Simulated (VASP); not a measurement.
Calculation: PBEsol GGA with spin-orbit coupling, VASP's PBE PAW potentials (set 64) (plane waves; VASP).

Input for VASP

### INCAR
```
ALGO  =  Normal
EDIFF  =  1E-6
ENCUT  =  400
GGA  =  PS
GGA_COMPAT  =  .FALSE.
ISIF  =  2
ISMEAR  =  -1
LASPH  =  .TRUE.
LCHARG  =  .FALSE.
LMAXMIX  =  4
LNONCOLLINEAR  =  .TRUE.
LORBIT  =  11
LREAL  =  .FALSE.
LSORBIT  =  .TRUE.
LWAVE  =  .FALSE.
MAGMOM  =  15*0.0
NELM  =  100
PREC  =  Accurate
SIGMA  =  0.05
SYSTEM  =  KCdF3
```

**POSCAR**
```
KCdF3
1
    4.3820900000     0.0000000000     0.0000000000
    0.0000000000     4.3820900000     0.0000000000
    0.0000000000     0.0000000000     4.3820900000
K Cd F
1 1 3
Direct
  0.0000000000   0.0000000000   0.0000000000
  0.5000000000   0.5000000000   0.5000000000
  0.0000000000   0.5000000000   0.5000000000
  0.5000000000   0.0000000000   0.5000000000
  0.5000000000   0.5000000000   0.0000000000
```

KPOINTS:
```
Automatic mesh
0
Gamma
6 6 6
0 0 0
```

POTCAR, in this order: K_sv Cd F (PBE.64 set). Program: vasp_ncl.

Output

### OSZICAR
```
       N       E                     dE             d eps       ncg     rms          rms(c)
DAV:   1     0.327280539492E+03    0.32728E+03   -0.20143E+04  2000   0.135E+03
DAV:   2    -0.611745080457E+00   -0.32789E+03   -0.32157E+03  2350   0.400E+02
DAV:   3    -0.214241424690E+02   -0.20812E+02   -0.20721E+02  2400   0.107E+02
DAV:   4    -0.223797344564E+02   -0.95559E+00   -0.95397E+00  3248   0.146E+01
DAV:   5    -0.223925735816E+02   -0.12839E-01   -0.12837E-01  2476   0.151E+00    0.132E+01
DAV:   6    -0.202619983138E+02    0.21306E+01   -0.82181E+00  2820   0.356E+01    0.992E+00
DAV:   7    -0.202566530897E+02    0.53452E-02   -0.89740E-01  2152   0.746E+00    0.614E+00
DAV:   8    -0.202354830574E+02    0.21170E-01   -0.27747E-01  2168   0.421E+00    0.117E+00
DAV:   9    -0.202204295652E+02    0.15053E-01   -0.51946E-02  2662   0.194E+00    0.316E-01
DAV:  10    -0.202207382317E+02   -0.30867E-03   -0.85955E-03  2240   0.660E-01    0.154E-01
DAV:  11    -0.202210645905E+02   -0.32636E-03   -0.33053E-04  2584   0.153E-01    0.819E-02
DAV:  12    -0.202211626676E+02   -0.98077E-04   -0.15260E-04  2254   0.103E-01    0.349E-02
DAV:  13    -0.202211675568E+02   -0.48892E-05   -0.34894E-05  2342   0.445E-02    0.118E-02
DAV:  14    -0.202211692495E+02   -0.16927E-05   -0.28273E-06  1848   0.132E-02    0.562E-03
DAV:  15    -0.202211690430E+02    0.20644E-06   -0.69600E-07  1510   0.621E-03
   1 F= -.20221169E+02 E0= -.20221169E+02  d E =-.494522E-10  mag=    -0.0000    -0.0000     0.0000
```

### OUTCAR
```
------------------------ aborting loop because EDIFF is reached ----------------------------------------
  FORCE on cell =-STRESS in cart. coord.  units (eV):
  Direction    XX          YY          ZZ          XY          YZ          ZX
  --------------------------------------------------------------------------------------
  Total       -3.2150485     -3.2150485     -3.2150485     -0.0000000     -0.0000000      0.0000000
  in kB      -61.2144899    -61.2144899    -61.2144899     -0.0000000     -0.0000000      0.0000000
  external PRESSURE =     -61.2144899 kB  Pullay stress =       0.0000000 kB
  volume of cell :       84.15
      direct lattice vectors                 reciprocal lattice vectors
     4.382090000  0.000000000  0.000000000     0.228201612  0.000000000  0.000000000
     0.000000000  4.382090000  0.000000000     0.000000000  0.228201612  0.000000000
     0.000000000  0.000000000  4.382090000     0.000000000  0.000000000  0.228201612
 POSITION                                       TOTAL-FORCE (eV/Angst)
 -----------------------------------------------------------------------------------
      0.00000      0.00000      0.00000         0.000000      0.000000      0.000000
      2.19104      2.19104      2.19104         0.000000      0.000000      0.000000
      0.00000      2.19104      2.19104         0.000000      0.000000      0.000000
      2.19104      0.00000      2.19104         0.000000      0.000000      0.000000
      2.19104      2.19104      0.00000         0.000000      0.000000      0.000000
 -----------------------------------------------------------------------------------
    total drift:                                0.000000      0.000000      0.000000
  FREE ENERGIE OF THE ION-ELECTRON SYSTEM (eV)
  ---------------------------------------------------
  free  energy   TOTEN  =       -20.2211690430 eV

  energy  without entropy=      -20.2211690430  energy(sigma->0) =      -20.22116904

 total charge

# of ion       s       p       d       tot
------------------------------------------
    1        1.949   5.563   0.013   7.524
    2        0.274   0.253   9.705  10.231
    3        1.767   4.350   0.000   6.118
    4        1.767   4.350   0.000   6.118
    5        1.767   4.350   0.000   6.118
--------------------------------------------------
tot          7.524  18.867   9.718  36.109

 magnetization (x)

# of ion       s       p       d       tot
------------------------------------------
    1        0.000  -0.000   0.000  -0.000
    2        0.000   0.000   0.000   0.000
    3       -0.000  -0.000   0.000  -0.000
    4        0.000   0.000   0.000   0.000
    5       -0.000   0.000   0.000  -0.000
--------------------------------------------------
tot          0.000  -0.000   0.000  -0.000

 magnetization (y)

# of ion       s       p       d       tot
------------------------------------------
    1        0.000  -0.000   0.000  -0.000
    2       -0.000   0.000   0.000  -0.000
    3       -0.000   0.000   0.000   0.000
    4        0.000  -0.000   0.000  -0.000
    5        0.000  -0.000   0.000  -0.000
--------------------------------------------------
tot          0.000  -0.000   0.000  -0.000

 magnetization (z)

# of ion       s       p       d       tot
------------------------------------------
    1        0.000   0.000  -0.000   0.000
    2        0.000   0.000   0.000   0.000
    3       -0.000   0.000   0.000   0.000
    4       -0.000   0.000   0.000   0.000
    5        0.000  -0.000   0.000  -0.000
--------------------------------------------------
tot          0.000   0.000  -0.000   0.000

 Ion:    1  E_soc:     -0.0079549

 Ion:    2  E_soc:     -0.0479821

 Ion:    3  E_soc:     -0.0004842

 Ion:    4  E_soc:     -0.0004842

 Ion:    5  E_soc:     -0.0004842
```
(Selected blocks of OUTCAR.)

At this cut-off the stress carries a Pulay error, which pulls relaxed volumes low.

The structure comes from a computed database's KCdF3 entry (Pm-3m); how it stands against other phases isn't given here. The cell was not relaxed at this level. The run is one of a series of settings (GGA_COMPAT = .FALSE., LNONCOLLINEAR = .TRUE., LSORBIT = .TRUE., MAGMOM = 0.0 0.0 0.0 0.0 0.0 0.0 0.0 0.0 0.0 0.0 0.0 0.0 0.0 0.0 0.0, program vasp_ncl against the base run), some of them coarse on purpose.
